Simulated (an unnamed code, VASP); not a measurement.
# HfTe2: VASP beside the unnamed code, part 2 of 2

Aim: how closely do two programs agree when they are given the same cell, functional and k mesh? Of the first pair: The structure shown is the start of the unnamed-code relaxation below; VASP solves that cell, so the two are compared at the walk's first step.

VASP 6.6.1 and the unnamed code.

So far: Set-up; the unnamed code: relaxation, PBE; VASP: single point, PBE, start cell, pair 1.

### Step 3. VASP: single point, PBE, start cell, pair 1 (continued)

Level of this step: PBE; plane waves and PAW (Hf_pv, Te) (VASP).

Numbers of over 12 decimals in the logs are rounded to 6 here.

OUTCAR, selected parts (step 3):

```text
ion  position               nearest neighbor table
   1  0.000  0.000  0.317-   2 2.84   3 2.84   3 2.84   2 2.84   3 2.84   2 2.84
   2  0.333  0.667  0.372-   1 2.84   1 2.84   1 2.84
   3  0.667  0.333  0.262-   1 2.84   1 2.84   1 2.84

  LATTYP: Found a hexagonal cell.
 ALAT       =     3.9760000000
 C/A-ratio  =     7.6681556841

 Subroutine GETGRP returns: Found 12 space group operations
 (whereof  6 operations were pure point group operations)

The static configuration has the point symmetry C_3v.
 The point group associated with its full space group is D_3d.

 Found      7 irreducible k-points:

   k-points           NKPTS =      7   k-points in BZ     NKDIM =      7   number of bands    NBANDS=     17

   dimension x,y,z NGX =    28 NGY =   28 NGZ =  200
   dimension x,y,z NGXF=    56 NGYF=   56 NGZF=  400

   ENCUT  =  400.0 eV  29.40 Ry    5.42 a.u.   6.48  6.48 49.72*2*pi/ulx,y,z

   NELECT =      22.0000    total number of electrons

 k-points in reciprocal lattice and weights: Automatic mesh
   0.00000000  0.00000000  0.00000000       0.028
   0.16666667  0.00000000  0.00000000       0.167
   0.33333333  0.00000000  0.00000000       0.167
   0.50000000  0.00000000  0.00000000       0.083
   0.16666667  0.16666667  0.00000000       0.167
   0.33333333  0.16666667  0.00000000       0.333
   0.33333333  0.33333333  0.00000000       0.056

 dipolmoment           0.000000      0.000000      0.000005 electrons x Angstroem

 average (electrostatic) potential at core
       1 -45.9172       2 -96.5847       3 -96.5847

 E-fermi :  -2.4670

 k-point     1 :       0.0000    0.0000    0.0000
  band No.  band energies     occupation
    ...
      5     -13.5089      2.00000
      6      -7.0407      2.00000
      7      -4.9851      2.00000
      8      -4.9851      2.00000
      9      -3.8367      2.00000
     10      -2.3429      0.00403
     11      -2.3429      0.00403
     12      -1.7542      0.00000
     13      -1.7542      0.00000
     14      -1.4142      0.00000
    ...

 k-point     2 :       0.1667    0.0000    0.0000
  band No.  band energies     occupation
    ...
      7      -5.6978      2.00000
      8      -4.8927      2.00000
      9      -4.2992      2.00000
     10      -3.4151      2.00000
     11      -3.2396      2.00000
     12      -1.8891      0.00000
     13      -0.8550      0.00000
     14      -0.6732      0.00000
     15       0.7791      0.00000
     16       1.6202      0.00000
    ...

 k-point     3 :       0.3333    0.0000    0.0000
  band No.  band energies     occupation
    ...
      7      -6.1907      2.00000
      8      -5.5418      2.00000
      9      -4.8756      2.00000
     10      -3.8979      2.00000
     11      -3.7802      2.00000
     12      -2.3636      0.01131
     13      -0.3869      0.00000
     14      -0.1627      0.00000
     15       1.3393      0.00000
     16       1.7273      0.00000
    ...

  Total        1.5233514      1.5233514      3.1642128     -0.0000000     -0.0000000      0.0000000
  in kB        5.8472274      5.8472274     12.1455054     -0.0000000     -0.0000000      0.0000000
  external PRESSURE =       7.9466534 kB  Pullay stress =       0.0000000 kB

  energy-cutoff  :      400.00
  volume of cell :      417.41
      direct lattice vectors                 reciprocal lattice vectors
     3.976000000  0.000000000  0.000000000     0.251509054  0.145208820  0.000000000
    -1.988000000  3.443317000  0.000000000     0.000000000  0.290417641  0.000000000
     0.000000000  0.000000000 30.488587000     0.000000000  0.000000000  0.032799159

 POSITION                                       TOTAL-FORCE (eV/Angst)
 -----------------------------------------------------------------------------------
      0.00000      0.00000      9.67215         0.000000      0.000000     -0.000000
     -0.00000      2.29554     11.34429        -0.000000      0.000000      0.952113
      1.98800      1.14777      8.00000        -0.000000     -0.000000     -0.952113
 -----------------------------------------------------------------------------------
    total drift:                               -0.000000      0.000000      0.000062

  FREE ENERGIE OF THE ION-ELECTRON SYSTEM (eV)
  ---------------------------------------------------
  free  energy   TOTEN  =       -18.5562346051 eV

  energy  without entropy=      -18.5538199305  energy(sigma->0) =      -18.55502727

 vacuum level on the upper side and lower side of the slab         2.220         2.220

 total charge
# of ion       s       p       d       tot
------------------------------------------
    1        0.310   6.435   1.489   8.235
    2        1.369   2.083   0.033   3.485
    3        1.369   2.083   0.033   3.485
--------------------------------------------------
tot          3.048  10.601   1.555  15.204

[... 3 further parts left out ...]
```

Harder data sets than Hf_pv exist (the GW ones), and pressures, volumes and forces can shift noticeably with them.

### Step 4. Differences

Known differences besides the potentials themselves: the unnamed code cuts the interaction across the vacuum, VASP repeats the sheet with a dipole correction (LDIPOL); the data sets hold 58 valence electrons in the unnamed code (on its default PAW (the set named soft_2) files) and 22 in VASP; the cutoff is 420 eV in the unnamed code and 400 eV in VASP. Total energies have different zeros and are not compared.

Forces (eV/Å; atoms numbered as in POSCAR):

| atom | unnamed code x, y, z | VASP x, y, z |
| --- | --- | --- |
| Hf1 | 0.000, 0.000, 0.000 | 0.000, 0.000, 0.000 |
| Te2 | 0.000, 0.000, 0.976 | 0.000, 0.000, 0.952 |
| Te3 | 0.000, 0.000, -0.976 | 0.000, 0.000, -0.952 |

The forces differ by 11 meV/Å r.m.s., which is 2.5 % of the r.m.s. force of 0.449 eV/Å (both taken over all components). Where the cell holds vacuum, a pressure given here is an average over it and none of the material.

### Step 5. The unnamed code: relaxation, PBE

This run makes the geometry at which the two programs are then compared.

The structure compared here is the end of the unnamed-code relaxation.

This is the run of step 2 again, met here at its other cell.

### Step 6. VASP: single point, PBE, relaxed cell, pair 2

The same cell, functional, mesh and smearing now go to VASP, with its own data sets.

INCAR reads:

```
SYSTEM = HfTe2
PREC = Accurate
ENCUT = 400
EDIFF = 1E-06
NELM = 120
ISMEAR = -1
SIGMA = 0.02
LREAL = .FALSE.
ALGO = Normal
GGA = PE
NBANDS = 17
LASPH = .TRUE.
LORBIT = 11
LWAVE = .FALSE.
LCHARG = .FALSE.
ISIF = 2
LDIPOL = .TRUE.
IDIPOL = 3
DIPOL = 0.5 0.5 0.317
LVHAR = .TRUE.
GGA_COMPAT = .FALSE.
NELMDL = -8
```

POSCAR reads:

```
HfTe2
1.0
    3.9707578637      0.0000000000      0.0000000000
   -1.9853789319      3.4387771823      0.0000000000
    0.0000000000      0.0000000000     30.4885868975
Hf Te
1 2
Direct
    0.0000000000      0.0000000000      0.3172382753
    0.3333333333      0.6666666667      0.3754909992
    0.6666666667      0.3333333333      0.2589855514
```

KPOINTS reads:

```
Automatic mesh
0
Gamma
6 6 1
0 0 0
```

The projector-augmented-wave data sets are Hf_pv and Te (PBE family, release 64).

Started as:

```console
> mpirun -np 1 vasp_std
```

The program printed:

```text
[... set-up lines as in an earlier step ...]
 entering main loop
       N       E                     dE             d eps       ncg     rms          rms(c)
DAV:   1     0.882734186130E+02    0.88273E+02   -0.78974E+03   294   0.729E+02
DAV:   2    -0.104799113867E+02   -0.98753E+02   -0.96971E+02   311   0.142E+02
DAV:   3    -0.194510019547E+02   -0.89711E+01   -0.89461E+01   355   0.429E+01
DAV:   4    -0.196876738431E+02   -0.23667E+00   -0.23649E+00   380   0.783E+00
[...]
DAV:  25    -0.186497151779E+02   -0.18715E-05   -0.28562E-08   215   0.469E-04    0.102E-03
DAV:  26    -0.186497166454E+02   -0.14675E-05   -0.23810E-08   212   0.395E-04    0.681E-04
DAV:  27    -0.186497172085E+02   -0.56309E-06   -0.79945E-09   196   0.220E-04
   1 F= -.18649717E+02 E0= -.18648631E+02  d E =-.217325E-02
```

From OUTCAR (step 6):

```text
  Total       -0.1526948     -0.1526948     -0.0859528      0.0000000      0.0000000      0.0000000
  in kB       -0.5876517     -0.5876517     -0.3307926      0.0000000      0.0000000      0.0000000
  external PRESSURE =      -0.5020320 kB  Pullay stress =       0.0000000 kB

 POSITION                                       TOTAL-FORCE (eV/Angst)
 -----------------------------------------------------------------------------------
      0.00000      0.00000      9.67215        -0.000000     -0.000000     -0.000000
     -0.00000      2.29252     11.44819        -0.000000     -0.000000     -0.018799
      1.98538      1.14626      7.89610         0.000000      0.000000      0.018799
 -----------------------------------------------------------------------------------
    total drift:                               -0.000000     -0.000000      0.000071

  FREE ENERGIE OF THE ION-ELECTRON SYSTEM (eV)
  ---------------------------------------------------
  free  energy   TOTEN  =       -18.6497172085 eV

  energy  without entropy=      -18.6475439624  energy(sigma->0) =      -18.64863059

[... 1 part as in an earlier step ...]

[... 2 further parts left out ...]
[key lines of the parts left out:]
E-fermi :  -2.5167
```

### Step 7. Differences

What differs besides the data sets and the points named for the pairs above, as far as they apply: the data sets hold 58 valence electrons in the unnamed code (on its default PAW (the set named soft_2) files) and 22 in VASP. Total energies have different zeros and are not compared.

The largest component of a force difference here is 24 meV/Å. Where the cell holds vacuum, a pressure given here is an average over it and none of the material.

### Step 8. Summary of results

```
r.m.s. force difference (single point, PBE, start cell, pair 1)   : 2.5 % of the r.m.s. force
r.m.s. force difference (single point, PBE, relaxed cell, pair 2) : 12 meV/Å
```

In words: The r.m.s. force difference is 12 meV/Å (single point, PBE, relaxed cell, pair 2), at about the 12 meV/Å picked in this series as the mark of a large difference. The data sets hold unlike numbers of valence electrons (58 in the unnamed code and 22 in VASP), so part of the differences may come from the potentials. How closely two codes agree says nothing of how well the functional describes the real material.

[Lines on the potential files, build, host, timing and source positions are cut from VASP's logs without a mark.]

[Logs are printed without paths, hosts, clocks, repeated set-up lines and the standing remarks that a program may print on its own settings, such as how far it seeks lower states.]

[Hosts, paths, dates, database ids (printed as entryN), source tags and the programs' standing remarks are cut or masked in the printed files.]

[VASP runs that did not converge can be left out without a line of their own.]
